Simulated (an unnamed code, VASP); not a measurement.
One calculation of Au3S2, two programs

Contents of INCAR:

```
PREC = Accurate
ENCUT = 520
EDIFF = 1E-6
ISMEAR = 0
SIGMA = 0.1633
LREAL = F
LASPH = T
NELM = 60
ALGO = Fast
ISIF = 2
LWAVE = F
LCHARG = F
GGA = PE
NBANDS = 30
```

Contents of KPOINTS:

```
regular mesh
0
Gamma
  8 8 8
```

The input POSCAR:

```
Au3S2
1.0
    3.1363470000      1.8107680000      2.5139990000
   -3.1363470000      1.8107680000      2.5139990000
    0.0000000000     -3.6215360000      2.5139990000
Au S
3 2
Direct
    0.2500000000      0.7500000000      0.0000000000
    0.0000000000      0.2500000000      0.7500000000
    0.7500000000      0.0000000000      0.2500000000
    0.2600000000      0.2600000000      0.2600000000
    0.7400000000      0.7400000000      0.7400000000
```

Input for the unnamed code:

```yaml
crystal:
  lattice:
    - [3.136347, 1.810768, 2.513999]
    - [-3.136347, 1.810768, 2.513999]
    - [0.0, -3.621536, 2.513999]
  atoms:
    - { symbol: Au, position: [0.25, 0.75, 0.0] }
    - { symbol: Au, position: [0.0, 0.25, 0.75] }
    - { symbol: Au, position: [0.75, 0.0, 0.25] }
    - { symbol: S, position: [0.26, 0.26, 0.26] }
    - { symbol: S, position: [0.74, 0.74, 0.74] }
  symmetry: { tolerance: 0.0003 }
kpoints:
  mp_grid: { grid: [8, 8, 8], shift: [0, 0, 0] }
  band_path:
    path:
      - [0.0, 0.0, 0.0]
      - [0.5, 0.0, 0.0]
      - [0.5, -0.5, 0.5]
      - [0.48792371, -0.51207629, 0.48792371]
      - [0.48792371, 0.48792371, 0.48792371]
      - [0.0, 0.0, 0.0]
      - [0.5, -0.5, 0.0]
    npoints: 10
magnetization:
  spin_polarized: false
scf:
  occupations: { method: gaussian, width: 0.1633 }
  lower_state_search: "off"
  max_iter: 200
hamiltonian:
  pseudopotentials: { kind: paw }
  xc: pbe
basis:
  ecutwfc: 420
  fft_grid_basis: typed
output:
  forces: true
  stress: true
  eigenvalues: true
  bader: true
  populations: true
  elf: true
  write_potential: true
  volumetric_format: npy
  dos:
    e_range: [-12, 8]
    de: 0.05
    projected: { site_lists: { Au: [Au], S: [S] } }
checkpoint:
  read: saved_state
```

The cell was built by a generator and needn't be a form met in nature.

Alike in both runs: task single point; functional PBE; k mesh 8 × 8 × 8; occupations gaussian, width 0.1633 eV; no spin polarisation.

|  | VASP | unnamed code |
| --- | --- | --- |
| version | VASP 6.6.1 | unnamed code |
| potentials or method | VASP PAW PBE potentials, release 64 (Au, S) | PAW plane waves |
| plane-wave cutoff (eV) | 520 | 420 |
| valence electrons in the cell | 45 | 69 |

|  | VASP | unnamed code | unnamed code less VASP |
| --- | --- | --- | --- |
| rms of the force components (eV/Å) | 0.788 | 0.799 | +0.0109 |

Atom by atom the forces differ by 0.011 eV/Å (rms over components). The two sets of potentials don't hold the same shells in valence. The unnamed code warned: «structure_snapped_to_symmetry».

Caveats: forces of over 1 eV/Å show positions far from the minimum, so gaps and moduli don't describe the material at rest. Spin-orbit coupling is left out, which matters for the levels of Au.
